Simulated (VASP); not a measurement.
Here is the system:

```
Ag
1.0
    0.00000     2.07058     2.07058
    2.07058     0.00000     2.07058
    2.07058     2.07058     0.00000
Ag
1
Cartesian
  0.00000   0.00000   0.00000
```

Calculation: PBE GGA, VASP's PBE PAW potentials (set 64) (plane waves; VASP). Numerical set-up: 480 eV cut-off, 14×14×14 Γ-centred mesh, first-order Methfessel-Paxton smearing of 0.10 eV, potentials Ag.

Each row applies one change to this cell, which was relaxed at other settings and keeps the small stress of the first row; at a fixed cut-off the stress holds a Pulay part, so it need not integrate to ΔE exactly. Stress is in GPa, positive when the cell is compressed.

```csv
change,ΔE (meV/atom),σxx,σyy,σzz,"largest shear component, with its sign (GPa)",largest force (eV/Å)
none,0.0,0.41,0.41,0.41,0.00,0.000
isotropic strain of +3.0 %,31.4,-5.95,-5.95,-5.95,0.00,0.000
uniaxial strain of -0.5 % along x,0.4,0.95,0.83,0.83,0.00,0.000
uniaxial strain of -1.0 % along x,1.0,1.57,1.25,1.25,0.00,0.000
uniaxial strain of +0.5 % along z,-0.1,0.00,0.00,-0.09,0.00,0.000
biaxial strain of +1.0 % in the xy plane,1.0,-1.34,-1.34,-1.15,0.00,0.000
uniaxial strain of -0.5 % along y,0.4,0.83,0.95,0.83,0.00,0.000
```

Failed runs are left out, and for metals the shear rows, which the mesh's noise covers.

The compound is Ag in the fcc structure.
